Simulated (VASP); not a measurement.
Computed with PBE GGA, VASP's PBE PAW potentials (set 64) (plane waves; VASP).

Input for VASP

**KPOINTS**
```
Automatic mesh
0
Gamma
8 8 1
0 0 0
```

### POSCAR
```
Na(110) slab
1
    3.6277191042     0.0000000000     0.0000000000
   -1.2092397014     3.4202461483     0.0000000000
    0.0000000000     0.0000000000    23.6358131900
Na
3
Direct
  0.5000000000   0.5000000000   0.3749839976
  0.0000000000   0.0000000000   0.5000000000
  0.5000000000   0.5000000000   0.6250160024
```

### INCAR
```
ALGO=Normal
DIPOL=0.5 0.5 0.5
EDIFF=1E-6
ENCUT=400
GGA=PE
IDIPOL=3
ISMEAR=1
LASPH=.True.
LCHARG=.False.
LDIPOL=.True.
LORBIT=11
LREAL=.False.
LVHAR=.True.
LWAVE=.False.
NELM=100
NELMIN=4
PREC=Normal
SIGMA=0.1
SYSTEM=Na(110) slab
```

POTCAR, in this order: Na_pv (PBE.64 set). Program: vasp_std. Read from the step before: WAVECAR.

What VASP printed:

OSZICAR:
```
       N       E                     dE             d eps       ncg     rms          rms(c)
DAV:   1    -0.359434192193E+01   -0.35943E+01   -0.49915E-06   456   0.150E-02    0.114E-03
DAV:   2    -0.359434154168E+01    0.38026E-06   -0.17496E-06   420   0.963E-03    0.319E-04
DAV:   3    -0.359434151395E+01    0.27726E-07   -0.31189E-07   408   0.494E-03    0.207E-04
DAV:   4    -0.359434151993E+01   -0.59799E-08   -0.52693E-08   342   0.322E-03
   1 F= -.35943415E+01 E0= -.35941926E+01  d E =-.446906E-03
```

### OUTCAR
```
------------------------ aborting loop because EDIFF is reached ----------------------------------------
  FORCE on cell =-STRESS in cart. coord.  units (eV):
  Direction    XX          YY          ZZ          XY          YZ          ZX
  --------------------------------------------------------------------------------------
  Total       -0.0799103     -0.3024718     -0.2746928     -0.3147495      0.0000000      0.0000000
  in kB       -0.4365679     -1.6524713     -1.5007084     -1.7195472      0.0000000      0.0000000
  external PRESSURE =      -1.1965825 kB  Pullay stress =       0.0000000 kB
  volume of cell :      293.27
      direct lattice vectors                 reciprocal lattice vectors
     3.627719104  0.000000000  0.000000000     0.275655301  0.097458873  0.000000000
    -1.209239701  3.420246148  0.000000000     0.000000000  0.292376618  0.000000000
     0.000000000  0.000000000 23.635813190     0.000000000  0.000000000  0.042308678
 POSITION                                       TOTAL-FORCE (eV/Angst)
 -----------------------------------------------------------------------------------
      1.20924      1.71012      8.86305         0.000000     -0.000000      0.030116
      0.00000      0.00000     11.81791        -0.000000      0.000000      0.000000
      1.20924      1.71012     14.77276        -0.000000      0.000000     -0.030116
 -----------------------------------------------------------------------------------
    total drift:                                0.000000      0.000000      0.000000
  FREE ENERGIE OF THE ION-ELECTRON SYSTEM (eV)
  ---------------------------------------------------
  free  energy   TOTEN  =        -3.5943415199 eV

  energy  without entropy=       -3.5938946144  energy(sigma->0) =       -3.59419255

 total charge

# of ion       s       p       d       tot
------------------------------------------
    1        0.102   5.958   0.000   6.061
    2        0.096   5.964   0.000   6.060
    3        0.102   5.958   0.000   6.061
--------------------------------------------------
tot          0.300  17.881   0.000  18.182
```
(Selected blocks of OUTCAR.)

OUTCAR:
```
 val. band max:       -1.6237736097   @ k =   0.5000   0.2500   0.0000

 cond. band min:      -1.5425128287   @ k =   0.2500   0.2500   0.0000


 Fermi energy:        -1.5704220347

 k-point     1 :       0.0000    0.0000    0.0000
  band No.  band energies     occupation
      1     -26.7028      2.00000
      2     -26.7020      2.00000
      3     -26.6732      2.00000
      4     -26.6730      2.00000
      5     -26.6709      2.00000
      6     -26.6708      2.00000
      7     -26.4878      2.00000
      8     -26.4830      2.00000
      9     -26.4756      2.00000
     10      -4.5737      2.00000
     11      -3.6826      2.00000
     12      -2.2693      2.00000
     13      -0.8811     -0.00000
     14       0.5218      0.00000

 k-point     2 :       0.1250    0.0000    0.0000
  band No.  band energies     occupation
      1     -26.7023      2.00000
      2     -26.7016      2.00000
      3     -26.6761      2.00000
      4     -26.6760      2.00000
      5     -26.6719      2.00000
      6     -26.6718      2.00000
      7     -26.4873      2.00000
      8     -26.4852      2.00000
      9     -26.4773      2.00000
     10      -4.3669      2.00000
     11      -3.4781      2.00000
     12      -2.0678      2.00000
     13      -0.6900     -0.00000
     14       0.7199      0.00000

 k-point     3 :       0.2500    0.0000    0.0000
  band No.  band energies     occupation
      1     -26.7010      2.00000
      2     -26.7008      2.00000
      3     -26.6854      2.00000
      4     -26.6853      2.00000
      5     -26.6723      2.00000
      6     -26.6723      2.00000
      7     -26.4932      2.00000
      8     -26.4864      2.00000
      9     -26.4790      2.00000
     10      -3.7515      2.00000
     11      -2.8692      2.00000
     12      -1.4688     -0.05353
     13      -0.1165     -0.00000
     14       1.2876      0.00000

 k-point     4 :       0.3750    0.0000    0.0000
  band No.  band energies     occupation
...
```

The cell is a thin slab with vacuum, built from Na (bcc): (110) face.
